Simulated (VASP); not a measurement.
Level of theory: PBE GGA, VASP's PBE PAW potentials (set 64) (plane waves; VASP).

The input files of a VASP run:

INCAR:
```
SYSTEM = Hf16
PREC = Normal; ENCUT = 400; LREAL = F
LASPH = T
EDIFF = 1E-5; NELM = 100; NELMIN = 4
ALGO = Normal; LMAXMIX = 6
ISMEAR = 1; SIGMA = 0.1
GGA = PE
IBRION = 2; NSW = 50; ISIF = 2
EDIFFG = -0.03
LWAVE = T; LCHARG = F
DIPOL = 0.5 0.5 0.5
LDIPOL = T; IDIPOL = 3
```

**POSCAR**
```
Hf16
1.0
  6.3898045719   0.0000000000   0.0000000000
  3.1949022860   5.5337330082   0.0000000000
  0.0000000000   0.0000000000  21.5389683049
Hf
16
Direct
 -0.1666670000   0.3333330000   0.3244500000
  0.3333330000   0.3333330000   0.3244500000
 -0.1666670000   0.8333330000   0.3244500000
  0.3333330000   0.8333330000   0.3244500000
  0.0000000000   0.0000000000   0.4414830000
  0.5000000000   0.0000000000   0.4414830000
  0.0000000000   0.5000000000   0.4414830000
  0.5000000000   0.5000000000   0.4414830000
 -0.1666670000   0.3333330000   0.5585170000
  0.3333330000   0.3333330000   0.5585170000
 -0.1666670000   0.8333330000   0.5585170000
  0.3333330000   0.8333330000   0.5585170000
  0.0000000000   0.0000000000   0.6755500000
  0.5000000000   0.0000000000   0.6755500000
  0.0000000000   0.5000000000   0.6755500000
  0.5000000000   0.5000000000   0.6755500000
```

### KPOINTS
```
kpoints
0
G
5 5 1
0 0 0
```

POTCAR, in this order: Hf (PBE.64 set). Program: vasp_std.

The resulting files:

File OSZICAR:
```
...
DAV:  23    -0.151026607644E+03   -0.12875E-04   -0.19719E-06   356   0.477E-03    0.700E-03
DAV:  24    -0.151026609252E+03   -0.16080E-05   -0.12694E-06   340   0.366E-03
   1 F= -.15102661E+03 E0= -.15102865E+03  d E =-.151027E+03
       N       E                     dE             d eps       ncg     rms          rms(c)
DAV:   1    -0.151503224772E+03   -0.47662E+00   -0.31613E+01   410   0.208E+01    0.185E+00
DAV:   2    -0.151749318470E+03   -0.24609E+00   -0.33797E+00   692   0.361E+00    0.204E+00
DAV:   3    -0.151515698822E+03    0.23362E+00   -0.17613E+00   635   0.259E+00    0.703E-01
DAV:   4    -0.151516336179E+03   -0.63736E-03   -0.11906E-01   628   0.961E-01    0.314E-01
DAV:   5    -0.151513302909E+03    0.30333E-02   -0.25342E-02   716   0.393E-01    0.130E-01
DAV:   6    -0.151513367658E+03   -0.64749E-04   -0.28065E-03   556   0.159E-01    0.738E-02
DAV:   7    -0.151513400188E+03   -0.32529E-04   -0.34350E-04   772   0.444E-02    0.359E-02
DAV:   8    -0.151513387270E+03    0.12918E-04   -0.41275E-05   444   0.177E-02    0.116E-02
DAV:   9    -0.151513383493E+03    0.37768E-05   -0.34965E-05   388   0.127E-02
   2 F= -.15151338E+03 E0= -.15151680E+03  d E =-.486774E+00
       N       E                     dE             d eps       ncg     rms          rms(c)
DAV:   1    -0.151717699420E+03   -0.20431E+00   -0.43980E+01   410   0.246E+01    0.229E+00
DAV:   2    -0.151861805015E+03   -0.14411E+00   -0.24781E+00   691   0.360E+00    0.149E+00
DAV:   3    -0.151763814219E+03    0.97991E-01   -0.15456E+00   627   0.244E+00    0.944E-01
DAV:   4    -0.151740658708E+03    0.23156E-01   -0.13917E-01   608   0.108E+00    0.345E-01
DAV:   5    -0.151739674419E+03    0.98429E-03   -0.46377E-02   699   0.478E-01    0.197E-01
DAV:   6    -0.151739260980E+03    0.41344E-03   -0.68527E-03   626   0.206E-01    0.118E-01
DAV:   7    -0.151739266923E+03   -0.59425E-05   -0.79758E-04   714   0.789E-02    0.454E-02
DAV:   8    -0.151739281680E+03   -0.14758E-04   -0.12625E-04   642   0.264E-02    0.201E-02
DAV:   9    -0.151739265885E+03    0.15795E-04   -0.80429E-05   537   0.206E-02    0.736E-03
DAV:  10    -0.151739272441E+03   -0.65567E-05   -0.12887E-05   337   0.110E-02
   3 F= -.15173927E+03 E0= -.15174434E+03  d E =-.712663E+00
       N       E                     dE             d eps       ncg     rms          rms(c)
DAV:   1    -0.151739973939E+03   -0.70805E-03   -0.17420E-01   442   0.155E+00    0.127E-01
DAV:   2    -0.151740296251E+03   -0.32231E-03   -0.70320E-03   674   0.200E-01    0.814E-02
DAV:   3    -0.151740096897E+03    0.19935E-03   -0.38304E-03   642   0.124E-01    0.597E-02
DAV:   4    -0.151740008102E+03    0.88795E-04   -0.65911E-04   625   0.680E-02    0.204E-02
DAV:   5    -0.151740018151E+03   -0.10049E-04   -0.10203E-04   641   0.264E-02    0.130E-02
DAV:   6    -0.151740016455E+03    0.16967E-05   -0.18974E-05   337   0.132E-02
   4 F= -.15174002E+03 E0= -.15174517E+03  d E =-.713407E+00
       N       E                     dE             d eps       ncg     rms          rms(c)
DAV:   1    -0.151746682515E+03   -0.66644E-02   -0.42219E-01   426   0.243E+00    0.175E-01
DAV:   2    -0.151746987988E+03   -0.30547E-03   -0.11243E-02   658   0.299E-01    0.105E-01
DAV:   3    -0.151746614464E+03    0.37352E-03   -0.77216E-03   650   0.179E-01    0.790E-02
DAV:   4    -0.151746400485E+03    0.21398E-03   -0.18498E-03   626   0.987E-02    0.300E-02
DAV:   5    -0.151746409613E+03   -0.91284E-05   -0.28232E-04   610   0.493E-02    0.172E-02
DAV:   6    -0.151746402457E+03    0.71557E-05   -0.15968E-05   353   0.139E-02
   5 F= -.15174640E+03 E0= -.15175148E+03  d E =-.638600E-02
       N       E                     dE             d eps       ncg     rms          rms(c)
DAV:   1    -0.151761934900E+03   -0.15525E-01   -0.38079E+00   410   0.730E+00    0.544E-01
DAV:   2    -0.151764778756E+03   -0.28439E-02   -0.10021E-01   658   0.893E-01    0.309E-01
DAV:   3    -0.151761752354E+03    0.30264E-02   -0.72966E-02   666   0.538E-01    0.242E-01
DAV:   4    -0.151759560310E+03    0.21920E-02   -0.17832E-02   626   0.299E-01    0.894E-02
DAV:   5    -0.151759617965E+03   -0.57655E-04   -0.27016E-03   642   0.151E-01    0.523E-02
DAV:   6    -0.151759560841E+03    0.57124E-04   -0.19914E-04   651   0.422E-02    0.375E-02
DAV:   7    -0.151759525280E+03    0.35561E-04   -0.51580E-04   674   0.473E-02    0.117E-02
DAV:   8    -0.151759525097E+03    0.18271E-06   -0.75758E-05   553   0.231E-02
   6 F= -.15175953E+03 E0= -.15176433E+03  d E =-.195086E-01
       N       E                     dE             d eps       ncg     rms          rms(c)
DAV:   1    -0.151768009230E+03   -0.84839E-02   -0.15271E+01   410   0.146E+01    0.116E+00
DAV:   2    -0.151783351829E+03   -0.15343E-01   -0.44901E-01   658   0.184E+00    0.648E-01
DAV:   3    -0.151767441610E+03    0.15910E-01   -0.33526E-01   650   0.116E+00    0.494E-01
DAV:   4    -0.151758063325E+03    0.93783E-02   -0.70411E-02   618   0.605E-01    0.173E-01
DAV:   5    -0.151758346649E+03   -0.28332E-03   -0.11214E-02   667   0.299E-01    0.106E-01
DAV:   6    -0.151758113206E+03    0.23344E-03   -0.76657E-04   666   0.822E-02    0.762E-02
DAV:   7    -0.151757958786E+03    0.15442E-03   -0.16252E-03   666   0.850E-02    0.225E-02
DAV:   8    -0.151757971038E+03   -0.12253E-04   -0.20605E-04   586   0.395E-02    0.153E-02
DAV:   9    -0.151757990745E+03   -0.19706E-04   -0.31447E-05   417   0.162E-02    0.681E-03
DAV:  10    -0.151757992546E+03   -0.18010E-05   -0.77125E-06   337   0.909E-03
   7 F= -.15175799E+03 E0= -.15176218E+03  d E =-.179761E-01
       N       E                     dE             d eps       ncg     rms          rms(c)
DAV:   1    -0.151766446770E+03   -0.84560E-02   -0.45701E+00   410   0.799E+00    0.563E-01
DAV:   2    -0.151768967910E+03   -0.25211E-02   -0.10597E-01   658   0.949E-01    0.328E-01
DAV:   3    -0.151766113182E+03    0.28547E-02   -0.75413E-02   674   0.545E-01    0.273E-01
DAV:   4    -0.151763677706E+03    0.24355E-02   -0.20213E-02   634   0.317E-01    0.111E-01
DAV:   5    -0.151763699759E+03   -0.22053E-04   -0.32329E-03   602   0.169E-01    0.602E-02
DAV:   6    -0.151763585270E+03    0.11449E-03   -0.31749E-04   667   0.536E-02    0.364E-02
DAV:   7    -0.151763553272E+03    0.31998E-04   -0.66413E-04   667   0.539E-02    0.143E-02
DAV:   8    -0.151763544242E+03    0.90298E-05   -0.10505E-04   577   0.255E-02    0.961E-03
DAV:   9    -0.151763548644E+03   -0.44015E-05   -0.61875E-06   289   0.957E-03
   8 F= -.15176355E+03 E0= -.15176809E+03  d E =-.235322E-01
       N       E                     dE             d eps       ncg     rms          rms(c)
DAV:   1    -0.151763729008E+03   -0.18477E-03   -0.30244E-01   410   0.204E+00    0.180E-01
DAV:   2    -0.151764326588E+03   -0.59758E-03   -0.15280E-02   658   0.295E-01    0.109E-01
DAV:   3    -0.151763838770E+03    0.48782E-03   -0.92946E-03   650   0.188E-01    0.786E-02
DAV:   4    -0.151763636787E+03    0.20198E-03   -0.15713E-03   674   0.996E-02    0.266E-02
DAV:   5    -0.151763641271E+03   -0.44846E-05   -0.16282E-04   642   0.367E-02    0.160E-02
DAV:   6    -0.151763635879E+03    0.53919E-05   -0.19635E-05   361   0.147E-02
   9 F= -.15176364E+03 E0= -.15176821E+03  d E =-.872356E-04
       N       E                     dE             d eps       ncg     rms          rms(c)
DAV:   1    -0.151764049782E+03   -0.40851E-03   -0.69378E-02   410   0.979E-01    0.862E-02
DAV:   2    -0.151764193771E+03   -0.14399E-03   -0.34173E-03   658   0.137E-01    0.511E-02
DAV:   3    -0.151764089410E+03    0.10436E-03   -0.21081E-03   650   0.896E-02    0.384E-02
DAV:   4    -0.151764045722E+03    0.43689E-04   -0.30896E-04   634   0.456E-02    0.120E-02
DAV:   5    -0.151764047449E+03   -0.17271E-05   -0.39557E-05   489   0.179E-02
  10 F= -.15176405E+03 E0= -.15176861E+03  d E =-.498805E-03
```

OUTCAR:
```
------------------------ aborting loop because EDIFF is reached ----------------------------------------
  FORCE on cell =-STRESS in cart. coord.  units (eV):
  Direction    XX          YY          ZZ          XY          YZ          ZX
  --------------------------------------------------------------------------------------
  Total       -3.5616888     -3.5616887     -0.0645329     -0.0000000      0.0000000      0.0000000
  in kB       -7.4926575     -7.4926573     -0.1357567     -0.0000000      0.0000000      0.0000000
  external PRESSURE =      -5.0403571 kB  Pullay stress =       0.0000000 kB
  volume of cell :      761.61
      direct lattice vectors                 reciprocal lattice vectors
     6.389804572  0.000000000  0.000000000     0.156499309 -0.090354919  0.000000000
     3.194902286  5.533733008  0.000000000     0.000000000  0.180709839  0.000000000
     0.000000000  0.000000000 21.538968305     0.000000000  0.000000000  0.046427479
 POSITION                                       TOTAL-FORCE (eV/Angst)
 -----------------------------------------------------------------------------------
      6.38980      1.84458      7.10149        -0.000000      0.000000      0.000142
      3.19490      1.84458      7.10149         0.000000      0.000000      0.000142
      7.98725      4.61144      7.10149         0.000000      0.000000      0.000142
      4.79235      4.61144      7.10149         0.000000      0.000000      0.000142
      0.00000      0.00000      9.43473        -0.000000     -0.000000      0.001102
      3.19490      0.00000      9.43473        -0.000000      0.000000      0.001102
      1.59745      2.76687      9.43473         0.000000     -0.000000      0.001102
      4.79235      2.76687      9.43473        -0.000000      0.000000      0.001102
      6.38980      1.84458     12.10424        -0.000000      0.000000     -0.001102
      3.19490      1.84458     12.10424         0.000000     -0.000000     -0.001102
      7.98725      4.61144     12.10424         0.000000      0.000000     -0.001102
      4.79235      4.61144     12.10424         0.000000     -0.000000     -0.001102
      0.00000      0.00000     14.43748        -0.000000     -0.000000     -0.000142
      3.19490      0.00000     14.43748        -0.000000     -0.000000     -0.000142
      1.59745      2.76687     14.43748         0.000000     -0.000000     -0.000142
      4.79235      2.76687     14.43748        -0.000000      0.000000     -0.000142
 -----------------------------------------------------------------------------------
    total drift:                               -0.000068     -0.000039      0.000031
  FREE ENERGIE OF THE ION-ELECTRON SYSTEM (eV)
  ---------------------------------------------------
  free  energy   TOTEN  =      -151.7640474488 eV

  energy  without entropy=     -151.7777423336  energy(sigma->0) =     -151.76861241

 reached required accuracy - stopping structural energy minimisation
```
(Selected blocks of OUTCAR.)

### CONTCAR
```
Hf16
   1.00000000000000
     6.3898045719000001    0.0000000000000000    0.0000000000000000
     3.1949022860000000    5.5337330081999996    0.0000000000000000
     0.0000000000000000    0.0000000000000000   21.5389683048999991
  Hf
    16
Direct
     0.8333330000000032    0.3333330000000032    0.3297040810247653
     0.3333330000000032    0.3333330000000032    0.3297040810247653
     0.8333330000000032    0.8333330000000032    0.3297040810247653
     0.3333330000000032    0.8333330000000032    0.3297040810247653
     0.0000000000000000    0.0000000000000000    0.4380307602809188
     0.5000000000000000    0.0000000000000000    0.4380307602809188
     0.0000000000000000    0.5000000000000000    0.4380307602809188
     0.5000000000000000    0.5000000000000000    0.4380307602809188
     0.8333330000000032    0.3333330000000032    0.5619692397190811
     0.3333330000000032    0.3333330000000032    0.5619692397190811
     0.8333330000000032    0.8333330000000032    0.5619692397190811
     0.3333330000000032    0.8333330000000032    0.5619692397190811
     0.0000000000000000    0.0000000000000000    0.6702959189752348
     0.5000000000000000    0.0000000000000000    0.6702959189752348
     0.0000000000000000    0.5000000000000000    0.6702959189752348
     0.5000000000000000    0.5000000000000000    0.6702959189752348
```

The cell is a thin slab with vacuum, built from Hf (hcp): (001) face.
